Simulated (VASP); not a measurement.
# AgAu3 (Pm-3m) in VASP: a series of runs

Runs on AgAu3. Level: r2SCAN. Tasks: single point, relaxation of volume and atoms at fixed shape.

Program: VASP 6.6.1. These are calculated values, not measurements. Logs are shortened: lines on timing, memory, paths and dates and some standing lists are left out, and cuts for length are marked.

**1. The cell of the first run**

It takes space group Pm-3m (No. 221, cubic). The conventional cell has a = 4.127 Å, b = 4.127 Å, c = 4.127 Å, α = 90.00°, β = 90.00°, γ = 90.00°. Ag (site symmetry m-3m) has 12 Au at 2.92 Å within 3.8 Å. Within 3.8 Å of Au (site symmetry 4/mmm) lie 4 Ag at 2.92 Å and 8 Au at 2.92 Å.

**2. Single point, r2SCAN**

POSCAR reads:

```
AgAu3
1.0
    4.1273917738      0.0000000000      0.0000000000
    0.0000000000      4.1273917738      0.0000000000
    0.0000000000      0.0000000000      4.1273917738
Ag Au
1 3
Direct
    0.0000000000      0.0000000000      0.0000000000
    0.0000000000      0.5000000000      0.5000000000
    0.5000000000      0.0000000000      0.5000000000
    0.5000000000      0.5000000000      0.0000000000
```

INCAR.step1 reads:

```
  ALGO = Normal
  EDIFF = 1E-4
  ENCUT = 520
  GGA = PE
  ISMEAR = 0
  LASPH = T
  LCHARG = F
  LREAL = F
  LWAVE = T
  NBANDS = 30
  NELM = 100
  PREC = Accurate
  SIGMA = 0.05
```

INCAR.step2 reads:

```
  ALGO = Normal
  EDIFF = 1E-7
  ENCUT = 520
  ISIF = 2
  ISMEAR = 0
  ISTART = 1
  LASPH = T
  LCHARG = F
  LMIXTAU = T
  LREAL = F
  LWAVE = F
  METAGGA = R2SCAN
  NBANDS = 30
  NELM = 100
  PREC = Accurate
  SIGMA = 0.05
```

KPOINTS reads:

```
k-points
0
Gamma
  5 5 5
```

Potentials or basis: VASP PAW PBE potentials, release 64 (Ag, Au).

The run is started by

```
cat potpaw_PBE.64/Ag/POTCAR potpaw_PBE.64/Au/POTCAR > POTCAR
cp INCAR.step1 INCAR
mpirun -np 1 vasp_std > vasp.out
cp INCAR.step2 INCAR
mpirun -np 1 vasp_std > vasp.out
```

OUTCAR:

```text
EDIFF = 1E-7
   ENCUT = 520
   ISIF = 2
   ISMEAR = 0
   ISTART = 1
   LASPH = T
   LREAL = F
   METAGGA = R2SCAN
   NELM = 100
   PREC = Accurate

 ion  position               nearest neighbor table
   1  0.000  0.000  0.000-   2 2.92   3 2.92   4 2.92   2 2.92   3 2.92   2 2.92   4 2.92   2 2.92
                             3 2.92   4 2.92   3 2.92   4 2.92
   2  0.000  0.500  0.500-   1 2.92   3 2.92   4 2.92   1 2.92   4 2.92   1 2.92   3 2.92   1 2.92
                             3 2.92   4 2.92   4 2.92   3 2.92
   3  0.500  0.000  0.500-   1 2.92   2 2.92   4 2.92   1 2.92   4 2.92   2 2.92   4 2.92   4 2.92
                             1 2.92   2 2.92   1 2.92   2 2.92
   4  0.500  0.500  0.000-   1 2.92   2 2.92   3 2.92   2 2.92   3 2.92   1 2.92   3 2.92   3 2.92
                             1 2.92   2 2.92   2 2.92   1 2.92

  LATTYP: Found a simple cubic cell.
 ALAT       =     4.1273917738

  Lattice vectors:

 A1 = (   4.1273917738,   0.0000000000,   0.0000000000)
 A2 = (   0.0000000000,   4.1273917738,   0.0000000000)
 A3 = (   0.0000000000,   0.0000000000,   4.1273917738)

Analysis of symmetry for initial positions (statically):
=====================================================================
 Subroutine PRICEL returns:
 Original cell was already a primitive cell.

 Routine SETGRP: Setting up the symmetry group for a
 simple cubic supercell.

 Subroutine GETGRP returns: Found 48 space group operations
 (whereof 48 operations were pure point group operations)
 out of a pool of 48 trial point group operations.

The static configuration has the point symmetry O_h .

Analysis of symmetry for dynamics (positions and initial velocities):
=====================================================================
 Subroutine PRICEL returns:
 Original cell was already a primitive cell.

 Routine SETGRP: Setting up the symmetry group for a
 simple cubic supercell.

 Subroutine GETGRP returns: Found 48 space group operations
 (whereof 48 operations were pure point group operations)
 out of a pool of 48 trial point group operations.

The dynamic configuration has the point symmetry O_h .

 Subroutine INISYM returns: Found 48 space group operations
 (whereof 48 operations are pure point group operations),
 and found     1 'primitive' translations

----------------------------------------------------------------------------------------

                                     Primitive cell

  volume of cell :      70.3116

  direct lattice vectors                    reciprocal lattice vectors
     4.127391774  0.000000000  0.000000000     0.242283760  0.000000000  0.000000000
     0.000000000  4.127391774  0.000000000     0.000000000  0.242283760  0.000000000
     0.000000000  0.000000000  4.127391774     0.000000000  0.000000000  0.242283760

  length of vectors
     4.127391774  4.127391774  4.127391774     0.242283760  0.242283760  0.242283760

  position of ions in fractional coordinates (direct lattice)
     0.000000000  0.000000000  0.000000000
     0.000000000  0.500000000  0.500000000
     0.500000000  0.000000000  0.500000000
     0.500000000  0.500000000  0.000000000

  ion indices of the primitive-cell ions
   primitive index   ion index
                 1           1
                 2           2
                 3           3
                 4           4

----------------------------------------------------------------------------------------

 KPOINTS: k-points

Automatic generation of k-mesh.
 Grid dimensions read from file:
 generate k-points for:    5    5    5

 Generating k-lattice:

  Cartesian coordinates                     Fractional coordinates (reciprocal lattice)
     0.048456752  0.000000000  0.000000000     0.200000000  0.000000000  0.000000000
     0.000000000  0.048456752  0.000000000     0.000000000  0.200000000  0.000000000
     0.000000000  0.000000000  0.048456752     0.000000000  0.000000000  0.200000000

  Length of vectors
     0.048456752  0.048456752  0.048456752

  Shift w.r.t. Gamma in fractional coordinates (k-lattice)
     0.000000000  0.000000000  0.000000000

 Subroutine IBZKPT returns following result:
 ===========================================

 Found     10 irreducible k-points:

 Following reciprocal coordinates:
            Coordinates               Weight
  0.000000  0.000000  0.000000      1.000000
  0.200000  0.000000  0.000000      6.000000
  0.400000  0.000000  0.000000      6.000000
  0.200000  0.200000  0.000000     12.000000
  0.400000  0.200000  0.000000     24.000000
  0.400000  0.400000  0.000000     12.000000
  0.200000  0.200000  0.200000      8.000000
  0.400000  0.200000  0.200000     24.000000
  0.400000  0.400000  0.200000     24.000000
  0.400000  0.400000  0.400000      8.000000
   k-points           NKPTS =     10   k-points in BZ     NKDIM =     10   number of bands    NBANDS=     30
   number of dos      NEDOS =    301   number of ions     NIONS =      4
   total plane-waves  NPLWV =  32768
   dimension x,y,z NGX =    32 NGY =   32 NGZ =   32
   dimension x,y,z NGXF=    64 NGYF=   64 NGZF=   64
   ions per type =               1   3
   NGX,Y,Z   is equivalent  to a cutoff of  12.89, 12.89, 12.89 a.u.
   NGXF,Y,Z  is equivalent  to a cutoff of  25.78, 25.78, 25.78 a.u.
 SYSTEM =  unknown system
   PREC   = accura    normal or accurate (medium, high low for compatibility)
   ISTART =      1    job   : 0-new  1-cont  2-samecut
   ICHARG =      0    charge: 1-file 2-atom 10-const
   ISPIN  =      1    spin polarized calculation?
   LNONCOLLINEAR =      F non collinear calculations
   LSORBIT =      F    spin-orbit coupling
   LASPH  =      T    aspherical Exc in radial PAW
   ENCUT  =  520.0 eV  38.22 Ry    6.18 a.u.   7.67  7.67  7.67*2*pi/ulx,y,z
   NELM   =    100;   NELMIN=  2; NELMDL=  0     # of ELM steps
   EDIFF  = 0.1E-06   stopping-criterion for ELM
   LREAL  =      F    real-space projection
   EDIFFG = 0.1E-05   stopping-criterion for IOM
   NSW    =      0    number of steps for IOM
   IBRION =     -1    ionic relax: 0-MD 1-quasi-New 2-CG
   NFREE  =      0    steps in history (QN), initial steepest desc. (CG)
   ISIF   =      2    stress and relaxation
   ISYM   =      2    0-nonsym 1-usesym 2-fastsym
   POTIM  = 0.5000    time-step for ionic-motion
   TEBEG  =    0.0;   TEEND  =   0.0 temperature during run
   PSTRESS=    0.0 pullay stress
   NELECT =      44.0000    total number of electrons
   NUPDOWN=      -1.0000    fix difference up-down
   EMIN   =  10.00;   EMAX   =-10.00  energy-range for DOS
   EFERMI =   0.00;   METHOD = LEGACY
   ISMEAR =     0;   SIGMA  =   0.05  broadening in eV -4-tet -1-fermi 0-gaus
   EFERMI_NEDOS =   21; number of points for ismear=-14 and -15
   IALGO  =     38    algorithm
   IMIX   =      4    mixing-type and parameters
     AMIX     =   0.40;   BMIX     =  1.00
     AMIX_MAG =   1.60;   BMIX_MAG =  1.00
  volume/ion in A,a.u.               =      17.58       118.62
  Fermi-wavevector in a.u.,A,eV,Ry     =   1.400286  2.646157 26.678309  1.960800
  Thomas-Fermi vector in A             =   2.523261
   LORBIT       =      0    0 simple, 1 ext, 2 COOP (PROOUT), +10 PAW based schemes
   METAGGA = R2SCAN    functional components
   LHFCALC =     F    Hartree Fock is set to
   AEXX    =    0.0000 exact exchange contribution
   IVDW    =     0    specifies the selected vdW correction
   LEPSILON=     F    determine dielectric tensor
   LRPA    =     F    only Hartree local field effects (RPA)
 non-spin polarized calculation
 Gauss-broadening in eV      SIGMA  =   0.05
  energy-cutoff  :      520.00
  volume of cell :       70.31
 maximum number of plane-waves:      1908
 NGX is ok and might be reduce to    32
   NGX = 15   NGY = 15   NGZ = 15

 number of electron      43.9999988 magnetization

 Free energy of the ion-electron system (eV)
  ---------------------------------------------------
  ext. energy  EPLUGINS =         0.00000000
  ---------------------------------------------------
  free energy    TOTEN  =      -173.27454785 eV

  energy without entropy =     -173.26987992  energy(sigma->0) =     -173.27221388

 E-fermi :   8.4691     XC(G=0): -13.2312

 val. band max:        8.4497018825   @ k =   0.4000   0.4000   0.2000
 cond. band min:       8.7376278257   @ k =   0.4000   0.4000   0.4000
 fundamental gap:      0.2879259432
 Fermi energy:         8.4691153452

 k-point     1 :       0.0000    0.0000    0.0000
  band No.  band energies     occupation
      1      -0.7023      2.00000
      2       1.7309      2.00000
      3       1.7309      2.00000
      4       1.7325      2.00000
      5       1.9434      2.00000
      6       1.9434      2.00000
[... 22 lines left out ...]
     29      19.2016      0.00000
     30      19.2017      0.00000

 k-point     2 :       0.2000    0.0000    0.0000
  band No.  band energies     occupation
      1      -0.2534      2.00000
      2       1.8868      2.00000
      3       1.9925      2.00000
      4       2.0141      2.00000
      5       2.0975      2.00000
      6       2.1862      2.00000
[... 22 lines left out ...]
     29      18.3383      0.00000
     30      18.4131      0.00000

 k-point     3 :       0.4000    0.0000    0.0000
  band No.  band energies     occupation
      1       0.9075      2.00000
      2       2.0614      2.00000
      3       2.5166      2.00000
      4       2.5402      2.00000
      5       2.6206      2.00000
      6       2.9044      2.00000
[... 22 lines left out ...]
     29      17.6711      0.00000
     30      18.4800      0.00000

 k-point     4 :       0.2000    0.2000    0.0000
  band No.  band energies     occupation
      1       0.1642      2.00000
      2       2.1068      2.00000
      3       2.1463      2.00000
      4       2.2033      2.00000
      5       2.3106      2.00000
      6       2.3340      2.00000
[... 22 lines left out ...]
     29      18.9825      0.00000
     30      19.2983      0.00000

 k-point     5 :       0.4000    0.2000    0.0000
  band No.  band energies     occupation
      1       1.2453      2.00000
      2       2.3457      2.00000
      3       2.6046      2.00000
      4       2.6886      2.00000
      5       2.8034      2.00000
      6       2.9795      2.00000
[... 22 lines left out ...]
     29      19.7976      0.00000
     30      20.1631      0.00000

 k-point     6 :       0.4000    0.4000    0.0000
  band No.  band energies     occupation
      1       2.0430      2.00000
      2       2.7184      2.00000
      3       2.7727      2.00000
      4       3.1353      2.00000
      5       3.1675      2.00000
      6       3.1748      2.00000
[... 22 lines left out ...]
     29      18.5248      0.00000
     30      19.2491      0.00000

 k-point     7 :       0.2000    0.2000    0.2000
  band No.  band energies     occupation
      1       0.5127      2.00000
      2       2.1877      2.00000
      3       2.1877      2.00000
      4       2.2485      2.00000
      5       2.6817      2.00000
      6       2.7159      2.00000
[... 22 lines left out ...]
     29      18.7684      0.00000
     30      19.5843      0.00000

 k-point     8 :       0.4000    0.2000    0.2000
  band No.  band energies     occupation
      1       1.3695      2.00000
      2       2.2090      2.00000
      3       2.5522      2.00000
      4       2.6144      2.00000
      5       3.1299      2.00000
      6       3.1634      2.00000
[... 22 lines left out ...]
     29      19.6072      0.00000
     30      19.6564      0.00000

 k-point     9 :       0.4000    0.4000    0.2000
  band No.  band energies     occupation
      1       1.6890      2.00000
      2       2.1132      2.00000
      3       2.2304      2.00000
      4       2.4611      2.00000
      5       3.3853      2.00000
      6       3.4905      2.00000
[... 22 lines left out ...]
     29      20.5772      0.00000
     30      22.0852      0.00000

 k-point    10 :       0.4000    0.4000    0.4000
  band No.  band energies     occupation
      1       1.4714      2.00000
      2       1.6826      2.00000
      3       1.6826      2.00000
      4       2.0255      2.00000
      5       3.6271      2.00000
      6       3.6271      2.00000
[... 22 lines left out ...]
     29      23.6845      0.00000
     30      23.7380      0.00000

------------------------ aborting loop because EDIFF is reached ----------------------------------------

  FORCE on cell =-STRESS in cart. coord.  units (eV):
  Direction    XX          YY          ZZ          XY          YZ          ZX
  --------------------------------------------------------------------------------------
  -------------------------------------------------------------------------------------
  Total        0.1012764      0.1012764      0.1012764     -0.0000000      0.0000000      0.0000000
  in kB        2.3077655      2.3077655      2.3077655     -0.0000000      0.0000000      0.0000000
  external PRESSURE =       2.3077655 kB  Pullay stress =       0.0000000 kB

 VOLUME and BASIS-vectors are now :
 -----------------------------------------------------------------------------
  energy-cutoff  :      520.00
  volume of cell :       70.31
      direct lattice vectors                 reciprocal lattice vectors
     4.127391774  0.000000000  0.000000000     0.242283760  0.000000000  0.000000000
     0.000000000  4.127391774  0.000000000     0.000000000  0.242283760  0.000000000
     0.000000000  0.000000000  4.127391774     0.000000000  0.000000000  0.242283760

 POSITION                                       TOTAL-FORCE (eV/Angst)
 -----------------------------------------------------------------------------------
      0.00000      0.00000      0.00000         0.000000      0.000000      0.000000
      0.00000      2.06370      2.06370         0.000000      0.000000      0.000000
      2.06370      0.00000      2.06370         0.000000      0.000000      0.000000
      2.06370      2.06370      0.00000         0.000000      0.000000      0.000000
 -----------------------------------------------------------------------------------
    total drift:                                0.000000     -0.000000     -0.000000

  FREE ENERGIE OF THE ION-ELECTRON SYSTEM (eV)
  ---------------------------------------------------
  free  energy   TOTEN  =      -173.2745478530 eV

  energy  without entropy=     -173.2698799159  energy(sigma->0) =     -173.27221388
```

Run time: 48 s. Hardware: 1 thread of AMD EPYC 9R45 (Zen 5), shared host; peak memory 0.16 GiB.

Results:

- Free energy: -173.2745 eV
- Pressure: 0.2 GPa
- Band gap on the k mesh: zero (bands 22 and 23 overlap by 1.67 eV)

Levels at points of the mesh, in eV from the Fermi level:
```
           k point  band 20  band 21  band 22  band 23  band 24  band 25
(0.00, 0.00, 0.00)    -1.68    -1.68     1.55     1.55     1.55     5.59
```

Caveat: the PAW data sets were made with another functional, which shifts forces and pressure a little; spin-orbit coupling is left out, which moves the levels of the heavy elements.

**3. Relaxation of volume and atoms at fixed shape, r2SCAN**

This run uses another cell than the first one, of 16.92 Å³/atom.

POSCAR reads:

```
AgAu3
1.0
    4.0750000000      0.0000000000      0.0000000000
    0.0000000000      4.0750000000      0.0000000000
    0.0000000000      0.0000000000      4.0750000000
Ag Au
1 3
Direct
    0.0000000000      0.0000000000      0.0000000000
    0.0000000000      0.5000000000      0.5000000000
    0.5000000000      0.0000000000      0.5000000000
    0.5000000000      0.5000000000      0.0000000000
```

INCAR.step1 reads:

```
PREC     = Accurate       # precision mode
ENCUT    = 600            # plane-wave cutoff, eV
ISMEAR   = 0              # smearing method
SIGMA    = 0.05           # smearing width, eV
LREAL    = False          # projectors in reciprocal space
LASPH    = True           # aspherical terms in the spheres
NELM     = 60             # most SCF steps
GGA      = PE             # functional
ALGO     = Normal         # electronic algorithm
EDIFF    = 1E-4           # SCF threshold, eV
LWAVE    = True           # write WAVECAR
LCHARG   = False          # write CHGCAR
```

INCAR.step2 reads:

```
PREC     = Accurate       # precision mode
ENCUT    = 600            # plane-wave cutoff, eV
EDIFF    = 1E-7           # SCF threshold, eV
ISMEAR   = 0              # smearing method
SIGMA    = 0.05           # smearing width, eV
LREAL    = False          # projectors in reciprocal space
LASPH    = True           # aspherical terms in the spheres
NELM     = 60             # most SCF steps
ALGO     = Normal         # electronic algorithm
ISIF     = 8              # what is computed and relaxed
LWAVE    = False          # write WAVECAR
LCHARG   = False          # write CHGCAR
METAGGA  = R2SCAN         # meta-GGA
LMIXTAU  = True         
IBRION   = 2              # ionic algorithm
NSW      = 80             # ionic steps
EDIFFG   = -0.02          # ionic threshold
ISTART   = 1
```

KPOINTS reads:

```
Automatic mesh
0
Gamma
  5 5 5
```

Potentials or basis: VASP PAW PBE potentials, release 64 (Ag, Au).

The run is started by

```
cat potpaw_PBE.64/Ag/POTCAR potpaw_PBE.64/Au/POTCAR > POTCAR
cp INCAR.step1 INCAR
mpirun -np 1 vasp_std > vasp.out
cp INCAR.step2 INCAR
mpirun -np 1 vasp_std > vasp.out
```

It took 2.9 min on 1 thread of AMD EPYC 9R45 (Zen 5), shared host; peak memory 0.21 GiB.

It converged, with:

| Item | Value |
| --- | --- |
| Free energy | -173.2715 eV |
| Relaxed volume | 17.62 Å³/atom |
| Relaxed cell | a = 4.131 Å, b = 4.131 Å, c = 4.131 Å, α = 90.00°, β = 90.00°, γ = 90.00° |
| Space group after relaxing (to 0.1 Å) | Pm-3m (No. 221) |
| Energy gained by relaxing | 13.0 meV/atom |
| Ionic steps | 3 |
| Pressure after relaxing | -0.1 GPa |
| Band gap on the k mesh | zero (bands 22 and 23 overlap by 1.68 eV) |

The path:
```
step  energy change (eV)  largest force (eV/Å)  pressure (GPa)  volume (Å³)
   1              0.0000                0.0000            6.29        67.67
   2              0.0324                0.0000           -6.44        74.39
   3             -0.0520                0.0000           -0.06        70.48
```

Final structure:
```cif
data_structure
_symmetry_space_group_name_H-M 'P 1'
_symmetry_Int_Tables_number 1
_cell_length_a 4.1307
_cell_length_b 4.1307
_cell_length_c 4.1307
_cell_angle_alpha 90.000
_cell_angle_beta 90.000
_cell_angle_gamma 90.000
_cell_volume 70.48
loop_
_atom_site_label
_atom_site_type_symbol
_atom_site_fract_x
_atom_site_fract_y
_atom_site_fract_z
_atom_site_occupancy
Ag1 Ag 0.00000 0.00000 0.00000 1
Au1 Au 0.00000 0.50000 0.50000 1
Au2 Au 0.50000 0.00000 0.50000 1
Au3 Au 0.50000 0.50000 0.00000 1
```

Levels at points of the mesh, in eV from the Fermi level:
```
           k point  band 20  band 21  band 22  band 23  band 24  band 25
(0.00, 0.00, 0.00)    -1.68    -1.68     1.56     1.56     1.56     5.57
```

Caveat: the PAW data sets were made with another functional, which shifts forces and pressure a little; spin-orbit coupling is left out, which moves the levels of the heavy elements.
